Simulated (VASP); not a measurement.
These are r2SCAN meta-GGA, VASP's PBE PAW potentials (set 64) (plane waves; VASP) values and carry that method's errors.

VASP ran on this input.

POSCAR:
```
TiSi
1
    3.1014481123     0.0000000000     0.0000000000
    0.0000000000     3.1014481123     0.0000000000
    0.0000000000     0.0000000000     3.1014481123
Ti Si
1 1
Direct
  0.0000000000   0.0000000000   0.0000000000
  0.5000000000   0.5000000000   0.5000000000
```

**INCAR**
```
ALGO = Normal
EDIFF = 1E-7
ENCUT = 400
ISIF = 2
ISMEAR = -5
LASPH = .TRUE.
LCHARG = .FALSE.
LMAXMIX = 4
LMIXTAU = .TRUE.
LORBIT = 11
LREAL = .FALSE.
LWAVE = .FALSE.
METAGGA = R2SCAN
NEDOS = 601
NELM = 100
PREC = Accurate
SYSTEM = TiSi
```

**KPOINTS**
```
Automatic mesh
0
G
13 13 13
0 0 0
```

File KPOINTS_OPT:
```
k-points along high-symmetry lines
10
Line-mode
Reciprocal
  0.000000   0.000000   0.000000 ! GAMMA
  0.000000   0.500000   0.000000 ! X

  0.000000   0.500000   0.000000 ! X
  0.500000   0.500000   0.000000 ! M

  0.500000   0.500000   0.000000 ! M
  0.000000   0.000000   0.000000 ! GAMMA

  0.000000   0.000000   0.000000 ! GAMMA
  0.500000   0.500000   0.500000 ! R

  0.500000   0.500000   0.500000 ! R
  0.000000   0.500000   0.000000 ! X

  0.500000   0.500000   0.500000 ! R
  0.500000   0.500000   0.000000 ! M
```

POTCAR, in this order: Ti_sv Si (PBE.64 set). Program: vasp_std.

### Question
What will the output report for the number of irreducible k-points (NKPTS), number of bands (NBANDS), largest plane-wave count, number of space-group operations, FFT grid (NGX, NGY, NGZ)?

### Answer

| Item | Result |
|---|---|
| number of irreducible k-points (NKPTS) | 84 |
| number of bands (NBANDS) | 12 |
| largest plane-wave count | 552 |
| number of space-group operations | 48 |
| FFT grid (NGX, NGY, NGZ) | 20 × 20 × 20 |

The structure was generated: TiSi was put into the CsCl type type (Pm-3m), which need not be its known phase. It was relaxed first, which changed the volume by -32 %.
